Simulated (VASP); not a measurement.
Input:

```
SnZnO3
1.0
    2.67544     1.54467     4.74148
   -2.67544     1.54467     4.74148
    0.00000    -3.08934     4.74148
Zn Sn O
2 2 6
Direct
  0.29011   0.28871   0.28150
  0.79339   0.77685   0.76541
  0.99910   0.99986   0.00092
  0.50228   0.49867   0.50622
  0.88480   0.21348   0.60506
  0.60495   0.89674   0.21843
  0.20479   0.61729   0.89901
  0.11754   0.70335   0.38985
  0.70667   0.39482   0.10904
  0.39356   0.10741   0.72173
```

These are PBE GGA, VASP's PBE PAW potentials (set 64) (plane waves; VASP) values and carry that method's errors. Numerical set-up: 400 eV cut-off, 3×3×3 Γ-centred mesh, Gaussian smearing of 0.010 eV, potentials Zn Sn_d O.

At this cut-off the stress carries a Pulay error, which pulls relaxed volumes low.

### Question
Estimate the energy per atom (σ→0), pressure.

### Answer

The energy per atom (σ→0) comes out as -5.473 eV/atom and the pressure comes out as -4.79 GPa.

Only differences to runs with the same potentials and settings are physical.

The structure comes from a computed database's ZnSnO3 entry; how it stands against other phases isn't given here. The cell was not relaxed at this level, atoms are displaced from their ideal sites. The k-mesh is coarse (spacing up to 0.48 per Å, 2π included), so the numbers may not be converged in it.
